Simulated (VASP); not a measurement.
# K2IBr (R-3m) in VASP: notebook

Aim: see how the results for K2IBr move with the level of theory and the settings. Levels: PBE, r2SCAN. Tasks: single point, relaxation of cell and atoms.

Program: VASP 6.6.1. These are calculated values, not measurements. Logs are shortened: lines on timing, memory, paths and dates and some standing lists are left out, and cuts for length are marked.

## (1) The cell of the first run

The structure is trigonal, space group R-3m (No. 166). Conventional cell: a = 4.903 Å, b = 4.903 Å, c = 24.089 Å, α = 90.00°, β = 90.00°, γ = 120.00°. Br (site symmetry -3m) has 6 K at 3.39 Å within 4.5 Å. I (site symmetry -3m) has 6 K at 3.55 Å within 4.7 Å. Within 4.5 Å of K (site symmetry 3m) lie 3 Br at 3.39 Å and 3 I at 3.55 Å.

## (2) Single point, PBE

INCAR

```
PREC     = Accurate       # precision mode
ENCUT    = 520            # plane-wave cutoff, eV
EDIFF    = 1E-6           # SCF threshold, eV
ISMEAR   = -1             # smearing method
SIGMA    = 0.02           # smearing width, eV
LREAL    = F              # projectors in reciprocal space
LASPH    = T              # aspherical terms in the spheres
NELM     = 100            # most SCF steps
ALGO     = Normal         # electronic algorithm
ISIF     = 2              # what is computed and relaxed
LWAVE    = F              # write WAVECAR
LCHARG   = F              # write CHGCAR
GGA      = PE             # functional
NBANDS   = 24             # bands
```

KPOINTS

```
Automatic mesh
0
Gamma
  6 6 6
```

POSCAR

```
K2IBr
1.0
    2.4516932328      1.4154857479      8.0297022584
   -2.4516932328      1.4154857479      8.0297022584
    0.0000000000     -2.8309714958      8.0297022584
Br I K
1 1 2
Direct
    1.0000000000      0.0000000000      0.0000000000
    0.5000000000      0.5000000000      0.5000000000
    0.2555525334      0.2555525334      0.2555525334
    0.7444474666      0.7444474666      0.7444474666
```

Potentials or basis: VASP PAW PBE potentials, release 64 (Br, I, K_sv).

Command:

```console
> cat potpaw_PBE.64/Br/POTCAR potpaw_PBE.64/I/POTCAR potpaw_PBE.64/K_sv/POTCAR > POTCAR
> mpirun -np 1 vasp_std > vasp.out
```

OUTCAR:

```text
PREC = Accurate
   ENCUT = 520
   EDIFF = 1E-6
   ISMEAR = -1
   LREAL = F
   LASPH = T
   NELM = 100
   ISIF = 2
   GGA = PE

 ion  position               nearest neighbor table
   1  0.000  0.000  0.000-
   2  0.500  0.500  0.500-   3 3.55   4 3.55   3 3.55   3 3.55   4 3.55   4 3.55
   3  0.256  0.256  0.256-   2 3.55   2 3.55   2 3.55
   4  0.744  0.744  0.744-   2 3.55   2 3.55   2 3.55

  LATTYP: Found a trigonal (rhomboedric) cell.
 ALAT       =     8.5141363607
 COS(alpha) =     0.8341631464

  Lattice vectors:

 A1 = (   2.4516932328,   1.4154857479,   8.0297022584)
 A2 = (  -2.4516932328,   1.4154857479,   8.0297022584)
 A3 = (   0.0000000000,  -2.8309714958,   8.0297022584)

Analysis of symmetry for initial positions (statically):
=====================================================================
 Subroutine PRICEL returns:
 Original cell was already a primitive cell.

 Routine SETGRP: Setting up the symmetry group for a
 trigonal (rhombohedral) supercell.

 Subroutine GETGRP returns: Found 12 space group operations
 (whereof 12 operations were pure point group operations)
 out of a pool of 12 trial point group operations.

The static configuration has the point symmetry D_3d.

Analysis of symmetry for dynamics (positions and initial velocities):
=====================================================================
 Subroutine PRICEL returns:
 Original cell was already a primitive cell.

 Routine SETGRP: Setting up the symmetry group for a
 trigonal (rhombohedral) supercell.

 Subroutine GETGRP returns: Found 12 space group operations
 (whereof 12 operations were pure point group operations)
 out of a pool of 12 trial point group operations.

The dynamic configuration has the point symmetry D_3d.

 Subroutine INISYM returns: Found 12 space group operations
 (whereof 12 operations are pure point group operations),
 and found     1 'primitive' translations

----------------------------------------------------------------------------------------

                                     Primitive cell

  volume of cell :     167.1946

  direct lattice vectors                    reciprocal lattice vectors
     2.451693233  1.415485748  8.029702258     0.203940686  0.117745210  0.041512540
    -2.451693233  1.415485748  8.029702258    -0.203940686  0.117745210  0.041512540
     0.000000000 -2.830971496  8.029702258     0.000000000 -0.235490420  0.041512540

  length of vectors
     8.514136361  8.514136361  8.514136361     0.239121369  0.239121369  0.239121369

  position of ions in fractional coordinates (direct lattice)
     0.000000000  0.000000000  0.000000000
     0.500000000  0.500000000  0.500000000
     0.255552533  0.255552533  0.255552533
     0.744447467  0.744447467  0.744447467

  ion indices of the primitive-cell ions
   primitive index   ion index
                 1           1
                 2           2
                 3           3
                 4           4

----------------------------------------------------------------------------------------

 KPOINTS: Automatic mesh

Automatic generation of k-mesh.
 Grid dimensions read from file:
 generate k-points for:    6    6    6

 Generating k-lattice:

  Cartesian coordinates                     Fractional coordinates (reciprocal lattice)
     0.033990114  0.019624202  0.006918757     0.166666667 -0.000000000  0.000000000
    -0.033990114  0.019624202  0.006918757    -0.000000000  0.166666667  0.000000000
     0.000000000 -0.039248403  0.006918757     0.000000000  0.000000000  0.166666667

  Length of vectors
     0.039853561  0.039853561  0.039853561

  Shift w.r.t. Gamma in fractional coordinates (k-lattice)
     0.000000000  0.000000000  0.000000000

 Subroutine IBZKPT returns following result:
 ===========================================

 Found     32 irreducible k-points:

 Following reciprocal coordinates:
            Coordinates               Weight
  0.000000  0.000000  0.000000      1.000000
  0.166667  0.000000  0.000000      6.000000
  0.333333  0.000000  0.000000      6.000000
  0.500000 -0.000000  0.000000      3.000000
  0.166667  0.166667  0.000000      6.000000
  0.333333  0.166667  0.000000     12.000000
[... 16 lines left out ...]
  0.500000  0.500000  0.166667      6.000000
 -0.333333  0.500000  0.166667     12.000000
 [... further k-points ...]
   k-points           NKPTS =     32   k-points in BZ     NKDIM =     32   number of bands    NBANDS=     24
   number of dos      NEDOS =    301   number of ions     NIONS =      4
   total plane-waves  NPLWV = 262144
   dimension x,y,z NGX =    64 NGY =   64 NGZ =   64
   dimension x,y,z NGXF=   128 NGYF=  128 NGZF=  128
   ions per type =               1   1   2
   NGX,Y,Z   is equivalent  to a cutoff of  12.50, 12.50, 12.50 a.u.
   NGXF,Y,Z  is equivalent  to a cutoff of  24.99, 24.99, 24.99 a.u.
 SYSTEM =  unknown system
   PREC   = accura    normal or accurate (medium, high low for compatibility)
   ISTART =      0    job   : 0-new  1-cont  2-samecut
   ICHARG =      2    charge: 1-file 2-atom 10-const
   ISPIN  =      1    spin polarized calculation?
   LNONCOLLINEAR =      F non collinear calculations
   LSORBIT =      F    spin-orbit coupling
   LASPH  =      T    aspherical Exc in radial PAW
   ENCUT  =  520.0 eV  38.22 Ry    6.18 a.u.  15.83 15.83 15.83*2*pi/ulx,y,z
   NELM   =    100;   NELMIN=  2; NELMDL= -5     # of ELM steps
   EDIFF  = 0.1E-05   stopping-criterion for ELM
   LREAL  =      F    real-space projection
   EDIFFG = 0.1E-04   stopping-criterion for IOM
   NSW    =      0    number of steps for IOM
   IBRION =     -1    ionic relax: 0-MD 1-quasi-New 2-CG
   NFREE  =      0    steps in history (QN), initial steepest desc. (CG)
   ISIF   =      2    stress and relaxation
   ISYM   =      2    0-nonsym 1-usesym 2-fastsym
   POTIM  = 0.5000    time-step for ionic-motion
   TEBEG  =    0.0;   TEEND  =   0.0 temperature during run
   PSTRESS=    0.0 pullay stress
   NELECT =      32.0000    total number of electrons
   NUPDOWN=      -1.0000    fix difference up-down
   EMIN   =  10.00;   EMAX   =-10.00  energy-range for DOS
   EFERMI =   0.00;   METHOD = LEGACY
   ISMEAR =    -1;   SIGMA  =   0.02  broadening in eV -4-tet -1-fermi 0-gaus
   EFERMI_NEDOS =   21; number of points for ismear=-14 and -15
   IALGO  =     38    algorithm
   IMIX   =      4    mixing-type and parameters
     AMIX     =   0.40;   BMIX     =  1.00
     AMIX_MAG =   1.60;   BMIX_MAG =  1.00
  volume/ion in A,a.u.               =      41.80       282.07
  Fermi-wavevector in a.u.,A,eV,Ry     =   0.943447  1.782856 12.110433  0.890092
  Thomas-Fermi vector in A             =   2.071155
   LORBIT       =      0    0 simple, 1 ext, 2 COOP (PROOUT), +10 PAW based schemes
   GGA     = PE    functional components
   LHFCALC =     F    Hartree Fock is set to
   AEXX    =    0.0000 exact exchange contribution
   IVDW    =     0    specifies the selected vdW correction
   LEPSILON=     F    determine dielectric tensor
   LRPA    =     F    only Hartree local field effects (RPA)
 non-spin polarized calculation
  energy-cutoff  :      520.00
  volume of cell :      167.19
 maximum number of plane-waves:      4536
   NGX = 31   NGY = 31   NGZ = 31

 number of electron      31.9999999 magnetization

 Free energy of the ion-electron system (eV)
  ---------------------------------------------------
  ext. energy  EPLUGINS =         0.00000000
  ---------------------------------------------------
  free energy    TOTEN  =       -11.76477412 eV

  energy without entropy =      -11.76477412  energy(sigma->0) =      -11.76477412

 E-fermi :  -0.5145     XC(G=0):  -7.0953

 val. band max:       -0.9332536606   @ k =   0.0000   0.0000   0.0000
 cond. band min:       2.8246000573   @ k =   0.0000   0.0000   0.0000
 fundamental gap:      3.7578537179
 Fermi energy:        -0.5145069212

 k-point     1 :       0.0000    0.0000    0.0000
  band No.  band energies     occupation
      1     -29.4836      2.00000
      2     -29.4806      2.00000
      3     -13.8229      2.00000
      4     -12.9652      2.00000
      5     -12.9652      2.00000
      6     -12.9618      2.00000
[... 16 lines left out ...]
     23       6.5305      0.00000
     24       6.5483      0.00000

 k-point     2 :       0.1667    0.0000    0.0000
  band No.  band energies     occupation
      1     -29.4830      2.00000
      2     -29.4804      2.00000
      3     -13.8171      2.00000
      4     -13.0226      2.00000
      5     -12.9782      2.00000
      6     -12.9685      2.00000
[... 16 lines left out ...]
     23       6.6659      0.00000
     24       6.7019      0.00000

 k-point     3 :       0.3333    0.0000    0.0000
  band No.  band energies     occupation
      1     -29.4816      2.00000
      2     -29.4801      2.00000
      3     -13.8095      2.00000
      4     -13.0363      2.00000
      5     -13.0009      2.00000
      6     -12.9746      2.00000
[... 16 lines left out ...]
     23       7.1340      0.00000
     24       7.2442      0.00000

 k-point     4 :       0.5000   -0.0000    0.0000
  band No.  band energies     occupation
      1     -29.4807      2.00000
      2     -29.4802      2.00000
      3     -13.8068      2.00000
      4     -13.0439      2.00000
      5     -12.9907      2.00000
      6     -12.9786      2.00000
[... 16 lines left out ...]
     23       7.3275      0.00000
     24       7.7300      0.00000

 k-point     5 :       0.1667    0.1667    0.0000
  band No.  band energies     occupation
      1     -29.4830      2.00000
      2     -29.4804      2.00000
      3     -13.8170      2.00000
      4     -13.0288      2.00000
      5     -12.9747      2.00000
      6     -12.9699      2.00000
[... 451 lines left out ...]
 k-point    22 :      -0.1667    0.3333    0.1667
  band No.  band energies     occupation
      1     -29.4809      2.00000
      2     -29.4799      2.00000
      3     -13.8070      2.00000
      4     -13.0203      2.00000
      5     -13.0076      2.00000
      6     -12.9915      2.00000
[... 16 lines left out ...]
     23       7.1224      0.00000
     24       7.3295      0.00000

 k-point    23 :       0.5000    0.5000    0.1667
  band No.  band energies     occupation
      1     -29.4814      2.00000
      2     -29.4803      2.00000
      3     -13.8118      2.00000
      4     -13.0378      2.00000
      5     -12.9811      2.00000
      6     -12.9794      2.00000
[... 16 lines left out ...]
     23       7.2862      0.00000
     24       7.3101      0.00000

 k-point    24 :      -0.3333    0.5000    0.1667
  band No.  band energies     occupation
      1     -29.4807      2.00000
      2     -29.4801      2.00000
      3     -13.8075      2.00000
      4     -13.0399      2.00000
      5     -12.9946      2.00000
      6     -12.9788      2.00000
[... 16 lines left out ...]
     23       7.4954      0.00000
     24       7.6490      0.00000

 [... further k-points ...]
[... 5 lines left out ...]
  --------------------------------------------------------------------------------------
  -------------------------------------------------------------------------------------
  Total        0.0355786      0.0355786      0.0500507      0.0000000      0.0000000      0.0000000
  in kB        0.3409389      0.3409389      0.4796212      0.0000000      0.0000000      0.0000000
  external PRESSURE =       0.3871663 kB  Pullay stress =       0.0000000 kB

 VOLUME and BASIS-vectors are now :
 -----------------------------------------------------------------------------
  energy-cutoff  :      520.00
  volume of cell :      167.19
      direct lattice vectors                 reciprocal lattice vectors
     2.451693233  1.415485748  8.029702258     0.203940686  0.117745210  0.041512540
    -2.451693233  1.415485748  8.029702258    -0.203940686  0.117745210  0.041512540
     0.000000000 -2.830971496  8.029702258     0.000000000 -0.235490420  0.041512540

 POSITION                                       TOTAL-FORCE (eV/Angst)
 -----------------------------------------------------------------------------------
      0.00000      0.00000      0.00000         0.000000     -0.000000      0.000000
      0.00000      0.00000     12.04455         0.000000      0.000000      0.000000
      0.00000      0.00000      6.15603         0.000000     -0.000000     -0.000611
      0.00000      0.00000     17.93307         0.000000      0.000000      0.000611
 -----------------------------------------------------------------------------------
    total drift:                                0.000000      0.000000     -0.000000

  FREE ENERGIE OF THE ION-ELECTRON SYSTEM (eV)
  ---------------------------------------------------
  free  energy   TOTEN  =       -11.7647741213 eV

  energy  without entropy=      -11.7647741213  energy(sigma->0) =      -11.76477412
```

Wall time 2.8 min (1 thread of Intel Xeon 6975P-C (Granite Rapids), shared host); peak memory 0.64 GiB.

What came out:

- Free energy: -11.7648 eV
- Pressure: 0.0 GPa
- Band gap on the k mesh: 3.76 eV

Caveat: spin-orbit coupling is left out, which moves the levels of the heavy elements. A k mesh can miss the band edges.

## (3) Relaxation of cell and atoms, PBE

This run uses another cell than the first one, of 38.14 Å³/atom.

INCAR

```
SYSTEM = K2IBr
PREC     = Accurate       ! precision mode
ENCUT    = 600            ! plane-wave cutoff, eV
EDIFF    = 1E-6           ! SCF threshold, eV
ISMEAR   = -1             ! smearing method
SIGMA    = 0.02           ! smearing width, eV
LREAL    = .False.        ! projectors in reciprocal space
LASPH    = .True.         ! aspherical terms in the spheres
NELM     = 100            ! most SCF steps
ALGO     = Normal         ! electronic algorithm
ISIF     = 3              ! what is computed and relaxed
LWAVE    = .False.        ! write WAVECAR
LCHARG   = .False.        ! write CHGCAR
GGA      = PE             ! functional
IBRION   = 2              ! ionic algorithm
NSW      = 80             ! ionic steps
EDIFFG   = -0.005         ! ionic threshold
```

KPOINTS

```
regular mesh
0
Gamma
  6 6 6
  0 0 0
```

POSCAR

```
K2IBr
1.0
    2.3802013285      1.3742098778      7.7737049867
   -2.3802013285      1.3742098778      7.7737049867
    0.0000000000     -2.7484197555      7.7737049867
Br I K
1 1 2
Direct
    1.0000000000      0.0000000000      0.0000000000
    0.5000000000      0.5000000000      0.5000000000
    0.2500000000      0.2500000000      0.2500000000
    0.7500000000      0.7500000000      0.7500000000
```

Potentials or basis: VASP PAW PBE potentials, release 64 (Br, I, K_sv).

Command:

```console
> cat potpaw_PBE.64/Br/POTCAR potpaw_PBE.64/I/POTCAR potpaw_PBE.64/K_sv/POTCAR > POTCAR
> mpirun -np 1 vasp_std > vasp.out
```

Wall time 24 min (1 thread of Intel Xeon 6975P-C (Granite Rapids), shared host); peak memory 0.87 GiB.

The run converged. Its results:

| Quantity | Value |
| --- | --- |
| Free energy | -11.7644 eV |
| Relaxed volume | 41.93 Å³/atom |
| Relaxed cell | a = 8.526 Å, b = 8.526 Å, c = 8.526 Å, α = 33.45°, β = 33.45°, γ = 33.45° |
| Space group after relaxing (to 0.1 Å) | R-3m (No. 166) |
| Energy gained by relaxing | 29.7 meV/atom |
| Ionic steps | 10 |
| Pressure after relaxing | 0.0 GPa |
| Band gap on the k mesh | 3.75 eV |

The path:
```tsv
step	energy change (eV)	largest force (eV/Å)	pressure (GPa)	volume (Å³)
1	0.0000	0.4124	1.62	152.56
2	-0.0739	0.2982	0.64	161.23
3	-0.0979	0.1836	-0.26	172.73
4	-0.0986	0.1990	-0.15	171.02
5	-0.1039	0.1714	-0.12	170.47
6	-0.1150	0.0871	-0.05	168.82
7	-0.1142	0.0907	0.15	165.56
8	-0.1186	0.0087	0.03	167.31
9	-0.1186	0.0040	0.03	167.24
10	-0.1187	0.0004	0.00	167.74
```

Final structure:
```
Br I K
1.0
     2.45387    1.41674    8.04149
    -2.45387    1.41674    8.04149
     0.00000   -2.83348    8.04149
Br I K
1 1 2
Direct
  0.00000 0.00000 0.00000
  0.50000 0.50000 0.50000
  0.25553 0.25553 0.25553
  0.74447 0.74447 0.74447
```

Levels at points of the mesh, in eV from the valence-band top:
| k point | band 12 | band 13 | band 14 | band 15 | band 16 | band 17 | band 18 | band 19 | band 20 |
| --- | --- | --- | --- | --- | --- | --- | --- | --- | --- |
| (0.00, 0.00, 0.00) | -0.84 | -0.84 | -0.27 | 0.00 | 0.00 | 3.75 | 5.66 | 6.75 | 6.75 |
| (0.50, 0.00, 0.00) | -1.00 | -0.97 | -0.92 | -0.53 | -0.24 | 5.76 | 5.89 | 6.38 | 6.87 |
| (0.50, 0.50, 0.00) | -1.16 | -0.92 | -0.69 | -0.42 | -0.24 | 5.15 | 5.62 | 6.01 | 7.39 |
| (0.50, 0.50, 0.50) | -0.82 | -0.82 | -0.78 | -0.03 | -0.03 | 4.80 | 5.07 | 6.32 | 7.01 |

Caveat: spin-orbit coupling is left out, which moves the levels of the heavy elements.

## (4) Single point, r2SCAN

This run uses another cell than the first one, of 40.11 Å³/atom.

POSCAR

```
K2IBr
1.0
    2.4182725831      1.3961903269      7.9198851278
   -2.4182725831      1.3961903269      7.9198851278
    0.0000000000     -2.7923806537      7.9198851278
Br I K
1 1 2
Direct
    1.0000000000      0.0000000000      0.0000000000
    0.5000000000      0.5000000000      0.5000000000
    0.2558970846      0.2558970846      0.2558970846
    0.7441029154      0.7441029154      0.7441029154
```

INCAR.step1

```
SYSTEM = K2IBr
ALGO = Normal ; EDIFF = 1E-4
ENCUT = 520 ; GGA = PE
ISMEAR = -1 ; LASPH = .True.
LCHARG = .False. ; LREAL = .False.
LWAVE = .True. ; NBANDS = 24
NELM = 100 ; PREC = Accurate
SIGMA = 0.02
```

INCAR.step2

```
SYSTEM = K2IBr
ALGO = Normal ; EDIFF = 1E-6
ENCUT = 520 ; ISIF = 2
ISMEAR = -1 ; ISTART = 1
LASPH = .True. ; LCHARG = .False.
LMIXTAU = .True. ; LREAL = .False.
LWAVE = .False. ; METAGGA = R2SCAN
NBANDS = 24 ; NELM = 100
PREC = Accurate ; SIGMA = 0.02
```

KPOINTS

```
k-points
0
Gamma
  6 6 6
  0 0 0
```

Command:

```console
> cat potpaw_PBE.64/Br/POTCAR potpaw_PBE.64/I/POTCAR potpaw_PBE.64/K_sv/POTCAR > POTCAR
> cp INCAR.step1 INCAR
> mpirun -np 1 vasp_std > vasp.out
> cp INCAR.step2 INCAR
> mpirun -np 1 vasp_std > vasp.out
```

Run time: 29 min. Hardware: 1 thread of Intel Xeon Platinum 8259CL at 2.50GHz (Skylake/Cascade Lake), shared host; peak memory 0.7 GiB.

Results (log left out):

- Free energy: -57.2064 eV
- Pressure: 0.0 GPa
- Band gap on the k mesh: 4.44 eV

Levels at points of the mesh, in eV from the valence-band top:
```csv
k point,band 14,band 15,band 16,band 17,band 18,band 19
"(0.00, 0.00, 0.00)",-0.31,0.00,0.00,4.44,6.22,7.29
"(0.50, 0.00, 0.00)",-1.05,-0.58,-0.26,6.25,6.37,7.12
"(0.50, 0.50, 0.00)",-0.77,-0.47,-0.26,5.51,6.17,6.85
"(0.50, 0.50, 0.50)",-0.83,-0.03,-0.03,5.47,5.82,6.84
```

Caveat: the PAW data sets were made with another functional, which shifts forces and pressure a little; spin-orbit coupling is left out, which moves the levels of the heavy elements. A k mesh can miss the band edges.

## (5) Overview

| task | level | cell | cutoff (eV) | gap on the mesh (eV) | pressure (GPa) |
| --- | --- | --- | --- | --- | --- |
| single point | PBE | a = 8.514 Å, angles 33.5°, 4 atoms, atomic positions A | 520 | 3.76 | 0.0 |
| relaxation of cell and atoms | PBE | relaxed from a = 8.245 Å, angles 33.6°, 4 atoms, atomic positions B | 600 | 3.75 | 0.0 |
| single point | r2SCAN | a = 8.398 Å, angles 33.5°, 4 atoms, atomic positions A | 520 | 4.44 | 0.0 |

Alike in all rows: potentials or basis VASP PAW PBE potentials, release 64 (Br, I, K_sv); no spin polarisation; k mesh 6 × 6 × 6; smearing fermi-dirac 0.02 eV.

Caveats: spin-orbit coupling is left out, which moves the levels of the heavy elements; the PAW data sets were made with another functional, which shifts forces and pressure a little (at least some runs).

Total energies depend on the potentials used, so only differences within one code and one set of settings carry meaning.
